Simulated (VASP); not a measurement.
Level of theory: PBE GGA, VASP's PBE PAW potentials (set 64) (plane waves; VASP).

Input for VASP

INCAR:
```
SYSTEM  =  MgS
PREC  =  Accurate; ENCUT  =  400; LREAL  =  .False.
LASPH  =  .True.
EDIFF  =  1E-6; NELM  =  100; ALGO  =  Normal
ISMEAR  =  0; SIGMA  =  0.05
GGA  =  PE
LWAVE  =  .False.; LCHARG  =  .True.
```

KPOINTS:
```
Automatic mesh
0
Gamma
7 7 7
0 0 0
```

**POSCAR**
```
MgS
1
   -0.0000000000     2.8463310828     2.8463310828
    2.8463310828     0.0000000000     2.8463310828
    2.8463310828     2.8463310828     0.0000000000
Mg S
1 1
Direct
  0.0000000000   0.0000000000   0.0000000000
  0.7500000000   0.7500000000   0.7500000000
```

POTCAR, in this order: Mg S (PBE.64 set). Program: vasp_std.

The run wrote:

OSZICAR:
```
       N       E                     dE             d eps       ncg     rms          rms(c)
DAV:   1     0.211765121499E+02    0.21177E+02   -0.32072E+03   320   0.644E+02
DAV:   2    -0.779840672199E+01   -0.28975E+02   -0.28271E+02   432   0.983E+01
DAV:   3    -0.898664107686E+01   -0.11882E+01   -0.11882E+01   392   0.270E+01
DAV:   4    -0.899286140777E+01   -0.62203E-02   -0.62203E-02   536   0.214E+00
DAV:   5    -0.899286522913E+01   -0.38214E-05   -0.38214E-05   408   0.561E-02    0.399E+00
DAV:   6    -0.850012155266E+01    0.49274E+00   -0.14448E+00   320   0.568E+00    0.316E+00
DAV:   7    -0.846516904981E+01    0.34953E-01   -0.27281E-01   392   0.267E+00    0.236E+00
DAV:   8    -0.847268927312E+01   -0.75202E-02   -0.19599E-02   328   0.120E+00    0.107E+00
DAV:   9    -0.847215619189E+01    0.53308E-03   -0.11198E-03   456   0.226E-01    0.409E-01
DAV:  10    -0.847246033528E+01   -0.30414E-03   -0.81659E-04   328   0.178E-01    0.115E-01
DAV:  11    -0.847244708395E+01    0.13251E-04   -0.76569E-05   432   0.418E-02    0.515E-02
DAV:  12    -0.847244849849E+01   -0.14145E-05   -0.83922E-06   328   0.183E-02    0.266E-03
DAV:  13    -0.847244871864E+01   -0.22015E-06   -0.17263E-07   304   0.341E-03
   1 F= -.84724487E+01 E0= -.84724487E+01  d E =-.113562E-16
```

OUTCAR:
```
------------------------ aborting loop because EDIFF is reached ----------------------------------------
  FORCE on cell =-STRESS in cart. coord.  units (eV):
  Direction    XX          YY          ZZ          XY          YZ          ZX
  --------------------------------------------------------------------------------------
  Total        0.0010048      0.0010048      0.0010048      0.0000000      0.0000000      0.0000000
  in kB        0.0349066      0.0349066      0.0349066      0.0000000      0.0000000      0.0000000
  external PRESSURE =       0.0349066 kB  Pullay stress =       0.0000000 kB
  volume of cell :       46.12
      direct lattice vectors                 reciprocal lattice vectors
     0.000000000  2.846331083  2.846331083    -0.175664737  0.175664737  0.175664737
     2.846331083  0.000000000  2.846331083     0.175664737 -0.175664737  0.175664737
     2.846331083  2.846331083  0.000000000     0.175664737  0.175664737 -0.175664737
 POSITION                                       TOTAL-FORCE (eV/Angst)
 -----------------------------------------------------------------------------------
      0.00000      0.00000      0.00000         0.000000      0.000000     -0.000000
      4.26950      4.26950      4.26950        -0.000000     -0.000000      0.000000
 -----------------------------------------------------------------------------------
    total drift:                               -0.000000     -0.000000     -0.000000
  FREE ENERGIE OF THE ION-ELECTRON SYSTEM (eV)
  ---------------------------------------------------
  free  energy   TOTEN  =        -8.4724487186 eV

  energy  without entropy=       -8.4724487186  energy(sigma->0) =       -8.47244872
```
(Selected blocks of OUTCAR.)

The structure comes from a computed database's MgS entry (F-43m); how it stands against other phases isn't given here. It was relaxed first.
